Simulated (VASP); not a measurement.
Given:

```yaml
crystal:
  lattice:
    - [1.38613, -2.40084, 0.00000]
    - [1.38613, 2.40084, 0.00000]
    - [0.00000, 0.00000, 4.48563]
  atoms:
    - { symbol: Re, position: [0.33333, 0.66667, 0.25000] }
    - { symbol: Re, position: [0.66667, 0.33333, 0.76672] }
```

Level of theory: PBE GGA, VASP's PBE PAW potentials (set 64) (plane waves; VASP). Settings: 480 eV cut-off, 14×14×8 Γ-centred mesh, first-order Methfessel-Paxton smearing of 0.10 eV, potentials Re.

Unless said otherwise, spin-orbit coupling is left out, though it shifts the bands of the heavy elements here.

Task: Estimate the energy per atom (σ→0), largest force, band gap (on the k-mesh) with the smallest direct gap where there is one.

Result: 
```
Quantity                                                    Result
------------------------  ----------------------------------------
band gap (on the k-mesh)  none (metal, semimetal or under 0.01 eV)
energy per atom (σ→0)                              -12.423 eV/atom
largest force                                      0.01153 Ry/bohr
```

Total energies compare only between runs with the same potentials, cut-off and functional.

The compound is Re in the hcp structure. This cell was strained or had an atom moved on purpose.
